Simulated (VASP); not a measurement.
These are PBE GGA, VASP's PBE PAW potentials (set 64) (plane waves; VASP 6.6.1) values and carry that method's errors.

VASP ran on this input.

**POSCAR**
```
Al32H
1
    8.0715331279    -0.0000000000    -0.0000000000
   -0.0000000000     8.0715331279     0.0000000000
    0.0000000000     0.0000000000     8.0715331279
Al H
32 1
Direct
  0.5000000000   0.0000000000   0.0000000000
  0.7500000000   0.2500000000   0.0000000000
  0.7500000000   0.0000000000   0.2500000000
  0.0000000000   0.0000000000   0.0000000000
  0.2500000000   0.2500000000   0.0000000000
  0.5000000000   0.5000000000   0.0000000000
  0.7500000000   0.7500000000   0.0000000000
  0.2500000000   0.0000000000   0.2500000000
  0.5000000000   0.2500000000   0.2500000000
  0.7500000000   0.5000000000   0.2500000000
  0.5000000000   0.0000000000   0.5000000000
  0.7500000000   0.2500000000   0.5000000000
  0.7500000000   0.0000000000   0.7500000000
  0.0000000000   0.5000000000   0.0000000000
  0.2500000000   0.7500000000   0.0000000000
  0.0000000000   0.2500000000   0.2500000000
  0.2488000000   0.4992340000   0.2546050000
  0.5000000000   0.7500000000   0.2500000000
  0.0000000000   0.0000000000   0.5000000000
  0.2545540000   0.2526780000   0.5020700000
  0.4987690000   0.4947820000   0.4966780000
  0.7500000000   0.7500000000   0.5000000000
  0.2500000000   0.0000000000   0.7500000000
  0.5000000000   0.2500000000   0.7500000000
  0.7500000000   0.5000000000   0.7500000000
  0.0000000000   0.7500000000   0.2500000000
  0.0026210000   0.5000000000   0.5057680000
  0.2479580000   0.7471600000   0.5007640000
  0.0000000000   0.2500000000   0.7500000000
  0.2485860000   0.4990610000   0.7460220000
  0.5000000000   0.7500000000   0.7500000000
  0.0000000000   0.7500000000   0.7500000000
  0.2541320000   0.4998830000   0.5054030000
```

INCAR:
```
! general
SYSTEM=Al32H
PREC  =Normal
ENCUT =400
LREAL =Auto
LASPH =.TRUE.
ISYM  =0

! electronic loop
EDIFF =1E-5
NELM  =100
NELMIN=4
ALGO  =Fast

! smearing
ISMEAR=1
SIGMA =0.1

! functional
GGA   =PE

! ions
IBRION=2
NSW   =60
ISIF  =2
EDIFFG=-0.03

! output
LWAVE =.FALSE.
LCHARG=.FALSE.
```

**KPOINTS**
```
Regular mesh
0
Gamma
 3 3 3
0 0 0
```

POTCAR, in this order: Al H (PBE.64 set). Program: vasp_std.

The run wrote:

### OUTCAR
```
 ion  position               nearest neighbor table
   1  0.500  0.000  0.000-   2 2.85   3 2.85   5 2.85   7 2.85   8 2.85   9 2.85  13 2.85  15 2.85
                            18 2.85  23 2.85  24 2.85  31 2.85
   2  0.750  0.250  0.000-   1 2.85   3 2.85   4 2.85   6 2.85   9 2.85  10 2.85  13 2.85  14 2.85
                            16 2.85  24 2.85  25 2.85  29 2.85
   3  0.750  0.000  0.250-   1 2.85   2 2.85   4 2.85   7 2.85   9 2.85  11 2.85  12 2.85  16 2.85
                            18 2.85  19 2.85  22 2.85  26 2.85
   4  0.000  0.000  0.000-   2 2.85   3 2.85   5 2.85   7 2.85   8 2.85  13 2.85  15 2.85  16 2.85
                            23 2.85  26 2.85  29 2.85  32 2.85
   5  0.250  0.250  0.000-   1 2.85   4 2.85   6 2.85   8 2.85   9 2.85  14 2.85  16 2.85  23 2.85
                            24 2.85  29 2.85  30 2.87  17 2.88
   6  0.500  0.500  0.000-   2 2.85   5 2.85   7 2.85   9 2.85  10 2.85  15 2.85  18 2.85  24 2.85
                            25 2.85  31 2.85  30 2.88  17 2.89
   7  0.750  0.750  0.000-   1 2.85   3 2.85   4 2.85   6 2.85  10 2.85  13 2.85  14 2.85  18 2.85
                            25 2.85  26 2.85  31 2.85  32 2.85
   8  0.250  0.000  0.250-   1 2.85   4 2.85   5 2.85   9 2.85  11 2.85  15 2.85  16 2.85  18 2.85
                            19 2.85  26 2.85  28 2.87  20 2.88
   9  0.500  0.250  0.250-  21 2.81  20 2.84   3 2.85   5 2.85   6 2.85   8 2.85  10 2.85  11 2.85
                            12 2.85   1 2.85   2 2.85  17 2.86
  10  0.750  0.500  0.250-  21 2.84   6 2.85   7 2.85   9 2.85  12 2.85  14 2.85  16 2.85  18 2.85
                             2 2.85  22 2.85  26 2.85  27 2.90
  11  0.500  0.000  0.500-  20 2.84   8 2.85   9 2.85  12 2.85  13 2.85  18 2.85   3 2.85  22 2.85
                            23 2.85  24 2.85  31 2.85  28 2.88
  12  0.750  0.250  0.500-  21 2.83   9 2.85  10 2.85  11 2.85  13 2.85  16 2.85  19 2.85   3 2.85
                            24 2.85  25 2.85  29 2.85  27 2.87
  13  0.750  0.000  0.750-   1 2.85   2 2.85   4 2.85   7 2.85  11 2.85  12 2.85  19 2.85  22 2.85
                            24 2.85  29 2.85  31 2.85  32 2.85
  14  0.000  0.500  0.000-   2 2.85   5 2.85   7 2.85  10 2.85  15 2.85  16 2.85  25 2.85  26 2.85
                            29 2.85  32 2.85  30 2.87  17 2.87
  15  0.250  0.750  0.000-   1 2.85   4 2.85   6 2.85   8 2.85  14 2.85  18 2.85  23 2.85  26 2.85
                            31 2.85  32 2.85  30 2.88  17 2.88
  16  0.000  0.250  0.250-  17 2.84   3 2.85   4 2.85   5 2.85   8 2.85  10 2.85  12 2.85  14 2.85
                             2 2.85  19 2.85  27 2.89  20 2.89
  17  0.249  0.499  0.255-  33 2.02  21 2.81  20 2.82  28 2.82  27 2.84  16 2.84  26 2.85   9 2.86
                            18 2.87  14 2.87   5 2.88  15 2.88   6 2.89
  18  0.500  0.750  0.250-   1 2.85   3 2.85   6 2.85   7 2.85   8 2.85  10 2.85  11 2.85  15 2.85
                            22 2.85  21 2.86  17 2.87  28 2.87
  19  0.000  0.000  0.500-   3 2.85   8 2.85  12 2.85  13 2.85  16 2.85  22 2.85  23 2.85  26 2.85
                            29 2.85  32 2.85  28 2.86  20 2.90
  20  0.255  0.253  0.502-  33 2.00  21 2.78  30 2.80  24 2.82  17 2.82   9 2.84  11 2.84  27 2.85
                            23 2.86  29 2.87   8 2.88  16 2.89  19 2.90
  21  0.499  0.495  0.497-  33 1.98  20 2.78   9 2.81  17 2.81  12 2.83  10 2.84  24 2.84  30 2.85
                            18 2.86  28 2.87  25 2.88  22 2.89  31 2.90
  22  0.750  0.750  0.500-   3 2.85  10 2.85  11 2.85  13 2.85  18 2.85  19 2.85  25 2.85  26 2.85
                            31 2.85  32 2.85  27 2.87  21 2.89
  23  0.250  0.000  0.750-   1 2.85   4 2.85   5 2.85  11 2.85  15 2.85  19 2.85  24 2.85  29 2.85
                            31 2.85  32 2.85  20 2.86  28 2.87
  24  0.500  0.250  0.750-  20 2.82  21 2.84   5 2.85   6 2.85  11 2.85  12 2.85  13 2.85   1 2.85
                             2 2.85  23 2.85  25 2.85  30 2.86
  25  0.750  0.500  0.750-  27 2.84   6 2.85   7 2.85  12 2.85  14 2.85  22 2.85  24 2.85   2 2.85
                            29 2.85  31 2.85  32 2.85  21 2.88
  26  0.000  0.750  0.250-  28 2.85  17 2.85   7 2.85   8 2.85  10 2.85  14 2.85  15 2.85   3 2.85
                            19 2.85  22 2.85   4 2.85  27 2.89
  27  0.003  0.500  0.506-  33 2.03  30 2.78  28 2.81  32 2.82  29 2.82  25 2.84  17 2.84  20 2.85
                            12 2.87  22 2.87  26 2.89  16 2.89  10 2.90
  28  0.248  0.747  0.501-  33 2.00  27 2.81  30 2.82  17 2.82  32 2.84  26 2.85  19 2.86  31 2.86
                            23 2.87  18 2.87  21 2.87   8 2.87  11 2.88
  29  0.000  0.250  0.750-  27 2.82  30 2.84   5 2.85  12 2.85  13 2.85  14 2.85  19 2.85  23 2.85
                            25 2.85   2 2.85   4 2.85  20 2.87
  30  0.249  0.499  0.746-  33 1.94  27 2.78  20 2.80  28 2.82  29 2.84  32 2.85  21 2.85  24 2.86
                            31 2.87  14 2.87   5 2.87  15 2.88   6 2.88
  31  0.500  0.750  0.750-   1 2.85   6 2.85   7 2.85  11 2.85  13 2.85  15 2.85  22 2.85  23 2.85
                            25 2.85  28 2.86  30 2.87  21 2.90
  32  0.000  0.750  0.750-  27 2.82  28 2.84  30 2.85  14 2.85  15 2.85  19 2.85  22 2.85  23 2.85
                            25 2.85   4 2.85   7 2.85  13 2.85
  33  0.254  0.500  0.505-  30 1.94  21 1.98  20 2.00  28 2.00  17 2.02  27 2.03
 Subroutine IBZKPT returns following result:
 Found     14 irreducible k-points:

 Following reciprocal coordinates:
            Coordinates               Weight
  0.000000  0.000000  0.000000      1.000000
  0.333333  0.000000  0.000000      2.000000
  0.000000  0.333333  0.000000      2.000000
  0.000000  0.000000  0.333333      2.000000
...
```

**OSZICAR**
```
       N       E                     dE             d eps       ncg     rms          rms(c)
DAV:   1     0.113400356277E+03    0.11340E+03   -0.29026E+04  1820   0.968E+02
DAV:   2    -0.110478334557E+03   -0.22388E+03   -0.21139E+03  2149   0.137E+02
DAV:   3    -0.123737990611E+03   -0.13260E+02   -0.12640E+02  2208   0.281E+01
DAV:   4    -0.124034861800E+03   -0.29687E+00   -0.29360E+00  2184   0.434E+00
DAV:   5    -0.124039562885E+03   -0.47011E-02   -0.46959E-02  2167   0.576E-01    0.771E+00
RMM:   6    -0.123399266273E+03    0.64030E+00   -0.53239E-01  1820   0.142E+00    0.437E+00
RMM:   7    -0.123096450790E+03    0.30282E+00   -0.30200E-01  1823   0.132E+00    0.849E-01
RMM:   8    -0.123073836709E+03    0.22614E-01   -0.20283E-02  1822   0.442E-01    0.364E-01
RMM:   9    -0.123071598384E+03    0.22383E-02   -0.53028E-03  1825   0.200E-01    0.168E-01
RMM:  10    -0.123071565340E+03    0.33044E-04   -0.11768E-03  1836   0.979E-02    0.443E-02
RMM:  11    -0.123071546470E+03    0.18870E-04   -0.30273E-04  1822   0.491E-02    0.311E-02
RMM:  12    -0.123071548697E+03   -0.22272E-05   -0.88909E-05  1770   0.289E-02
   1 F= -.12307155E+03 E0= -.12307627E+03  d E =-.123072E+03
       N       E                     dE             d eps       ncg     rms          rms(c)
DAV:   1    -0.123169133128E+03   -0.97587E-01   -0.10019E+00  2078   0.325E+00    0.306E-01
RMM:   2    -0.123170948620E+03   -0.18155E-02   -0.86350E-02  1820   0.964E-01    0.136E-01
RMM:   3    -0.123170587469E+03    0.36115E-03   -0.83390E-03  1822   0.308E-01    0.838E-02
RMM:   4    -0.123170661076E+03   -0.73607E-04   -0.14483E-03  1835   0.126E-01    0.678E-02
RMM:   5    -0.123170681877E+03   -0.20801E-04   -0.23834E-04  1840   0.543E-02    0.438E-02
RMM:   6    -0.123170688057E+03   -0.61795E-05   -0.66191E-05  1466   0.270E-02
   2 F= -.12317069E+03 E0= -.12317501E+03  d E =-.991394E-01
       N       E                     dE             d eps       ncg     rms          rms(c)
DAV:   1    -0.123207808862E+03   -0.37127E-01   -0.12834E+00  1984   0.367E+00    0.359E-01
RMM:   2    -0.123209307711E+03   -0.14988E-02   -0.10675E-01  1820   0.108E+00    0.145E-01
RMM:   3    -0.123209006373E+03    0.30134E-03   -0.10304E-02  1823   0.345E-01    0.988E-02
RMM:   4    -0.123209107080E+03   -0.10071E-03   -0.17238E-03  1832   0.140E-01    0.805E-02
RMM:   5    -0.123209133848E+03   -0.26768E-04   -0.29929E-04  1847   0.616E-02    0.443E-02
RMM:   6    -0.123209142593E+03   -0.87445E-05   -0.81104E-05  1556   0.305E-02
   3 F= -.12320914E+03 E0= -.12321328E+03  d E =-.137594E+00
       N       E                     dE             d eps       ncg     rms          rms(c)
DAV:   1    -0.123209165532E+03   -0.31684E-04   -0.17458E-03  2199   0.136E-01    0.106E-02
RMM:   2    -0.123209169594E+03   -0.40618E-05   -0.16279E-04  1802   0.409E-02    0.933E-03
RMM:   3    -0.123209169928E+03   -0.33401E-06   -0.17387E-05  1100   0.148E-02    0.829E-03
RMM:   4    -0.123209170266E+03   -0.33884E-06   -0.45992E-06   980   0.728E-03
   4 F= -.12320917E+03 E0= -.12321332E+03  d E =-.137622E+00
       N       E                     dE             d eps       ncg     rms          rms(c)
DAV:   1    -0.123215146365E+03   -0.59764E-02   -0.66151E-02  1950   0.828E-01    0.968E-02
RMM:   2    -0.123215084544E+03    0.61821E-04   -0.33810E-03  1820   0.204E-01    0.244E-02
RMM:   3    -0.123215081841E+03    0.27037E-05   -0.37372E-04  1820   0.693E-02    0.253E-02
RMM:   4    -0.123215083873E+03   -0.20322E-05   -0.56442E-05  1576   0.271E-02
   5 F= -.12321508E+03 E0= -.12321925E+03  d E =-.591361E-02
       N       E                     dE             d eps       ncg     rms          rms(c)
DAV:   1    -0.123218028437E+03   -0.29466E-02   -0.11097E-01  1972   0.107E+00    0.128E-01
RMM:   2    -0.123217927800E+03    0.10064E-03   -0.57778E-03  1820   0.265E-01    0.312E-02
RMM:   3    -0.123217928437E+03   -0.63794E-06   -0.65314E-04  1820   0.917E-02    0.349E-02
RMM:   4    -0.123217932894E+03   -0.44564E-05   -0.10088E-04  1792   0.357E-02    0.294E-02
RMM:   5    -0.123217934575E+03   -0.16814E-05   -0.26921E-05  1245   0.178E-02
   6 F= -.12321793E+03 E0= -.12322214E+03  d E =-.876431E-02
       N       E                     dE             d eps       ncg     rms          rms(c)
DAV:   1    -0.123218781718E+03   -0.84882E-03   -0.10716E-02  2057   0.345E-01    0.328E-02
RMM:   2    -0.123218773509E+03    0.82089E-05   -0.37615E-04  1820   0.677E-02    0.111E-02
RMM:   3    -0.123218773633E+03   -0.12382E-06   -0.43468E-05  1394   0.241E-02    0.888E-03
RMM:   4    -0.123218774008E+03   -0.37577E-06   -0.80994E-06  1058   0.107E-02
   7 F= -.12321877E+03 E0= -.12322296E+03  d E =-.839433E-03
```

File OUTCAR:
```
------------------------ aborting loop because EDIFF is reached ----------------------------------------
  FORCE on cell =-STRESS in cart. coord.  units (eV):
  Direction    XX          YY          ZZ          XY          YZ          ZX
  --------------------------------------------------------------------------------------
  Total        3.1627747      3.1558541      3.1626108     -0.0088887     -0.0005497     -0.0080397
  in kB        9.6363095      9.6152239      9.6358102     -0.0270819     -0.0016750     -0.0244953
  external PRESSURE =       9.6291145 kB  Pullay stress =       0.0000000 kB
  volume of cell :      525.86
      direct lattice vectors                 reciprocal lattice vectors
     8.071533128  0.000000000  0.000000000     0.123892200  0.000000000  0.000000000
     0.000000000  8.071533128  0.000000000     0.000000000  0.123892200  0.000000000
     0.000000000  0.000000000  8.071533128     0.000000000  0.000000000  0.123892200
 POSITION                                       TOTAL-FORCE (eV/Angst)
 -----------------------------------------------------------------------------------
      4.04063      8.06818      8.07035         0.016247      0.003258      0.002054
      6.05579      2.01310      0.00159        -0.001526     -0.020657      0.000812
      6.05413      8.07010      2.01283        -0.000721     -0.001996     -0.011821
      8.06665      0.00012      0.00375        -0.017084     -0.002986     -0.000383
      2.01723      2.00728      0.00248         0.004035     -0.000617     -0.000955
      4.04395      4.03602      0.00459         0.002812     -0.005390     -0.003119
      6.05183      6.05864      0.00101         0.003125      0.010731      0.000648
      2.01753      8.07024      2.00821         0.005007     -0.001343      0.005910
      4.03498      2.01639      2.01587        -0.003355      0.007606      0.020725
      6.05840      4.03496      2.00748        -0.008499     -0.002270      0.008177
      4.04769      8.06750      4.03568        -0.007149      0.005829     -0.000616
      6.05604      2.00338      4.03590        -0.004423      0.006827      0.002190
      6.05326      8.06999      6.05866         0.004441     -0.001709      0.019825
      8.06097      4.03522      0.00074         0.004962      0.003236      0.003815
      2.01751      6.06266      0.00293        -0.003213     -0.003372     -0.001896
      0.00494      2.02093      2.02552         0.001213     -0.003349     -0.002224
      2.01344      4.03357      1.97969         0.009749     -0.000144     -0.010253
      4.03145      6.04868      2.02116         0.004296     -0.001505      0.007481
      8.06279      8.07093      4.03609         0.000628     -0.003370      0.004991
      2.02376      1.96711      4.03959        -0.013081      0.004860     -0.006408
      4.08836      4.02822      4.02965        -0.005743      0.013477      0.017634
      6.05416      6.06193      4.03589         0.002044     -0.002707      0.001102
      2.01867      8.06924      6.06630        -0.001607      0.001743     -0.004239
      4.03692      2.01829      6.05465        -0.011538      0.003551     -0.006392
      6.05024      4.03533      6.06677         0.010295     -0.003337     -0.005545
      0.00160      6.04975      2.02364         0.006783     -0.005404      0.000867
      8.02622      4.03291      4.04580         0.001687      0.002746     -0.019943
      2.01580      6.09783      4.03732         0.005288      0.003849     -0.000931
      0.00307      2.01727      6.05462         0.001560      0.006226     -0.007489
      2.01881      4.03435      6.10593        -0.002345     -0.000171     -0.002569
      4.03257      6.04713      6.04814         0.000246      0.000286      0.007504
      0.00070      6.05343      6.05498         0.007390     -0.012034     -0.005881
      2.04608      4.03614      4.06919        -0.011524     -0.001864     -0.013069
 -----------------------------------------------------------------------------------
    total drift:                               -0.007231      0.005108     -0.011528
  FREE ENERGIE OF THE ION-ELECTRON SYSTEM (eV)
  ---------------------------------------------------
  free  energy   TOTEN  =      -123.2187740084 eV

  energy  without entropy=     -123.2313313867  energy(sigma->0) =     -123.22295980

 reached required accuracy - stopping structural energy minimisation
```
(Selected blocks of OUTCAR.)

CONTCAR:
```
Al32H
   1.00000000000000
     8.0715331279000004    0.0000000000000000    0.0000000000000000
     0.0000000000000000    8.0715331279000004    0.0000000000000000
     0.0000000000000000    0.0000000000000000    8.0715331279000004
  Al              H
    32     1
Direct
     0.5006022082366905    0.9995841584908288    0.9998530130182449
     0.7502647224227130    0.2494078638871571    0.0001964243355982
     0.7500597784401948    0.9998219042490080    0.2493741426111034
     0.9993948368002346    0.0000146757097411    0.0004648879683539
     0.2499196068250220    0.2486860331178455    0.0003068358023318
     0.5010139617181181    0.5000310104130602    0.0005686322119906
     0.7497743141262168    0.7506179949649544    0.0001246940982750
     0.2499558531191583    0.9998396309709368    0.2488009470876492
     0.4999022927821739    0.2498144052902949    0.2497507562635646
     0.7505881031747093    0.4998994716287230    0.2487105914966604
     0.5014775760671030    0.9995005710581364    0.4999894555048172
     0.7502957634714649    0.2482026680953190    0.5000167634270205
     0.7499519681582975    0.9998084079419485    0.7506210198458451
     0.9986916824354068    0.4999319615873166    0.0000912868666804
     0.2499533715274668    0.7511166664202998    0.0003635397100786
     0.0006118870602275    0.2503769361290313    0.2509466198251822
     0.2494498081561550    0.4997272720551552    0.2452677908668871
     0.4994649702412745    0.7493846147133650    0.2504059808407457
     0.9989163452913050    0.9999258938543147    0.5000405720764525
     0.2507280561584616    0.2437097506984753    0.5004731012756158
     0.5065153247965399    0.4990645845340269    0.4992424666902664
     0.7500626665863924    0.7510254323848251    0.5000150475002549
     0.2500972846363509    0.9997162013877373    0.7515669388886318
     0.5001434773039103    0.2500499572961928    0.7501244577833875
     0.7495778161677774    0.4999454915277898    0.7516251769171954
     0.0001976509904944    0.7495164569806886    0.2507131008939100
     0.9943865476298529    0.4996455289051506    0.5012426987171490
     0.2497422935928603    0.7554732821937211    0.5001919425702301
     0.0003803911895816    0.2499244114329342    0.7501207975287417
     0.2501151970709330    0.4998240092733185    0.7564774619316623
     0.4996039251989158    0.7491916682512537    0.7493175869455856
     0.0000864396344804    0.7499729696919721    0.7501648291354673
     0.2534938789895170    0.5000461148644778    0.5041404393644223
```

The cell is a supercell with a defect, built from Al (fcc): H_i, a hydrogen interstitial. Here H starts and stays near the octahedral site, with six Al neighbours. This is a local relaxation: the tetrahedral site, which DFT usually finds lower for H in Al, was not tried in this run. The run is not spin-polarised, so no state with unpaired spins was tried.
